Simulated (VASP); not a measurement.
Si63P (a cell with a defect): relaxation of the atoms with PBE

The system is Si63P (a cell with a defect).

```
CELL_PARAMETERS angstrom
10.96410 0.00000 0.00000
0.00000 10.96410 0.00000
0.00000 0.00000 10.78318
ATOMIC_POSITIONS crystal
P 0.00000 0.00000 0.00000
Si 0.00000 0.25000 0.25000
Si 0.25000 0.00000 0.25000
Si 0.25000 0.25000 0.00000
Si 0.12500 0.12500 0.12500
Si 0.12500 0.37500 0.37500
Si 0.37500 0.12500 0.37500
Si 0.37500 0.37500 0.12500
Si 0.00000 0.00000 0.50000
Si 0.00000 0.25000 0.75000
Si 0.25000 0.00000 0.75000
Si 0.25000 0.25000 0.50000
Si 0.12500 0.12500 0.62500
Si 0.12500 0.37500 0.87500
Si 0.37500 0.12500 0.87500
Si 0.37500 0.37500 0.62500
Si 0.00000 0.50000 0.00000
Si 0.00000 0.75000 0.25000
Si 0.25000 0.50000 0.25000
Si 0.25000 0.75000 0.00000
Si 0.12500 0.62500 0.12500
Si 0.12500 0.87500 0.37500
Si 0.37500 0.62500 0.37500
Si 0.37500 0.87500 0.12500
Si 0.00000 0.50000 0.50000
Si 0.00000 0.75000 0.75000
Si 0.25000 0.50000 0.75000
Si 0.25000 0.75000 0.50000
Si 0.12500 0.62500 0.62500
Si 0.12500 0.87500 0.87500
Si 0.37500 0.62500 0.87500
Si 0.37500 0.87500 0.62500
Si 0.50000 0.00000 0.00000
Si 0.50000 0.25000 0.25000
Si 0.75000 0.00000 0.25000
Si 0.75000 0.25000 0.00000
Si 0.62500 0.12500 0.12500
Si 0.62500 0.37500 0.37500
Si 0.87500 0.12500 0.37500
Si 0.87500 0.37500 0.12500
Si 0.50000 0.00000 0.50000
Si 0.50000 0.25000 0.75000
Si 0.75000 0.00000 0.75000
Si 0.75000 0.25000 0.50000
Si 0.62500 0.12500 0.62500
Si 0.62500 0.37500 0.87500
Si 0.87500 0.12500 0.87500
Si 0.87500 0.37500 0.62500
Si 0.50000 0.50000 0.00000
Si 0.50000 0.75000 0.25000
Si 0.75000 0.50000 0.25000
Si 0.75000 0.75000 0.00000
Si 0.62500 0.62500 0.12500
Si 0.62500 0.87500 0.37500
Si 0.87500 0.62500 0.37500
Si 0.87500 0.87500 0.12500
Si 0.50000 0.50000 0.50000
Si 0.50000 0.75000 0.75000
Si 0.75000 0.50000 0.75000
Si 0.75000 0.75000 0.50000
Si 0.62500 0.62500 0.62500
Si 0.62500 0.87500 0.87500
Si 0.87500 0.62500 0.87500
Si 0.87500 0.87500 0.62500
```

The cell was built by a generator and needn't be a form met in nature.

| Quantity | Value |
| --- | --- |
| Program | VASP 6.6.1 |
| Task | relaxation of the atoms |
| Functional | PBE |
| Potentials or basis | VASP PAW PBE potentials, release 64 (P, Si) |
| Cutoff | 350 eV |
| k mesh | 1 × 1 × 1 |
| Occupations | gaussian, width 0.02 eV |
| Spin | collinear spin, ferromagnetic start |
| Fixed moment | 1 μB |
| Strain par | 0.0094 |
| Further INCAR settings | ALGO = Normal; EDIFF = 1e-07; IBRION = 2; EDIFFG = -0.01; NSW = 40 |

```json
{
 "Energy gained by relaxing": "0.6 meV/atom",
 "Ionic steps": "8",
 "Pressure after relaxing": "1.2 GPa",
 "Largest force after relaxing": "0.006 eV/Å",
 "Net moment": "1.00 μB per cell",
 "Site moments": "P +0.03; Si -0.00, +0.01, +0.00 μB",
 "Valence electrons inside the program's atomic spheres": "P 2.50; Si 1.69, 1.66"
}
```

Forces on the atoms (eV/Å):
```
P    0.000  0.000  0.000
Si   0.000 -0.001  0.000
Si  -0.001  0.000  0.000
Si   0.000  0.000  0.001
Si   0.000  0.000 -0.003
Si   0.002  0.000  0.001
Si   0.000  0.002  0.001
Si  -0.001 -0.001  0.000
Si   0.000  0.000  0.000
Si   0.000 -0.001  0.000
Si  -0.001  0.000  0.000
Si   0.000  0.000  0.002
Si   0.000  0.000  0.003
Si   0.001  0.004 -0.003
Si   0.004  0.001 -0.003
Si   0.001  0.001 -0.002
Si   0.000  0.000  0.000
Si   0.000  0.001  0.000
Si  -0.002  0.001  0.003
Si   0.000  0.000 -0.001
Si   0.001 -0.004  0.003
Si   0.000  0.000 -0.003
Si   0.001 -0.001  0.002
Si   0.004 -0.001  0.003
Si   0.000  0.000  0.000
Si   0.000  0.001  0.000
Si  -0.002 -0.001 -0.003
Si   0.000  0.000 -0.002
Si   0.002  0.000 -0.001
Si   0.000  0.000  0.003
Si  -0.001  0.001  0.000
Si   0.000 -0.002 -0.001
Si   0.000  0.000  0.000
Si   0.001 -0.002  0.003
Si   0.001  0.000  0.000
Si   0.000  0.000 -0.001
Si  -0.004  0.001  0.003
Si  -0.001  0.001  0.002
Si   0.000  0.000 -0.003
Si  -0.001  0.004  0.003
Si   0.000  0.000  0.000
Si  -0.001 -0.002 -0.003
Si   0.001  0.000  0.000
Si   0.000  0.000 -0.002
Si   0.000  0.002 -0.001
Si   0.001 -0.001  0.000
Si   0.000  0.000  0.003
Si  -0.002  0.000 -0.001
Si   0.000  0.000  0.000
Si  -0.001  0.002  0.003
Si   0.002 -0.001  0.003
Si   0.000  0.000  0.001
Si   0.001  0.001  0.000
Si   0.000 -0.002  0.001
Si  -0.002  0.000  0.001
Si   0.000  0.000 -0.003
Si   0.000  0.000  0.000
Si   0.001  0.002 -0.003
Si   0.002  0.001 -0.003
Si   0.000  0.000  0.002
Si  -0.001 -0.001 -0.002
Si  -0.004 -0.001 -0.003
Si  -0.001 -0.004 -0.003
Si   0.000  0.000  0.003
```

Stress tensor (GPa, compression positive):
```
0.84 0.00 0.00
0.00 0.84 0.00
0.00 0.00 2.00
```

The path:
```
step  energy change (eV)  largest force (eV/Å)  pressure (GPa)
   1              0.0000                0.2281            1.23
   2             -0.0321                0.0827            1.23
   3             -0.0338                0.0804            1.23
   4             -0.0366                0.0229            1.23
   5             -0.0367                0.0257            1.23
   6             -0.0375                0.0166            1.23
   7             -0.0381                0.0148            1.23
   8             -0.0383                0.0057            1.23
```

Run time: 35 min on 1 thread of Intel(R) Xeon(R) Platinum 8488C (Sapphire Rapids), on a shared host, peak memory 1.1 GiB.

Caveat: the total moment is fixed, so each spin has its own Fermi level.
